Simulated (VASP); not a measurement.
```xyz
5
Lattice="4.5129 0.0000 0.0000 -2.2564 3.9083 0.0000 0.0000 0.0000 7.7399" Properties=species:S:1:pos:R:3 pbc="T T T"
Sr     0.0000     0.0000     0.0000
Zn     2.2564     1.3027     2.8340
Zn     0.0000     2.6055     4.9059
Sb     0.0000     2.6055     2.1055
Sb     2.2564     1.3027     5.6344
```

The base run (VASP): PBE GGA, plane waves, VASP's PBE PAW potentials (set 64). Run with 400 eV cut-off, 7×7×4 Γ-centred mesh, first-order Methfessel-Paxton smearing of 0.10 eV, potentials Sr_sv Zn Sb.

One setting is varied; ΔE counts from the base run. The base run took about 90 core-seconds. Times come from single runs on busy shared machines, so they are rough: good to a factor of about 2.

```tsv
setting	cost over the base run	electronic steps	ΔE (meV/atom)
AMIX = 0.6, BMIX = 1.0, IMIX = 4	within a factor of 2	14	0.0
base run	reference	14	0.0
AMIX = 0.6, BMIX = 1.0, IMIX = 1	within a factor of 2	19	0.0
AMIX = 0.6, BMIX = 3.0, IMIX = 1	about 2 times	38	0.0
AMIX = 0.2, BMIX = 3.0, IMIX = 1	?	?	0.0
```

Question: Complete the blanks.

Answer: 
- AMIX = 0.2, BMIX = 3.0, IMIX = 1, cost over the base run: about 5 times
- AMIX = 0.2, BMIX = 3.0, IMIX = 1, electronic steps: 94

Left out are runs that failed, have no time on record or changed the cell.

The structure comes from a computed database's SrZn2Sb2 entry (P-3m1); how it stands against other phases isn't given here. The cell was not relaxed at this level.
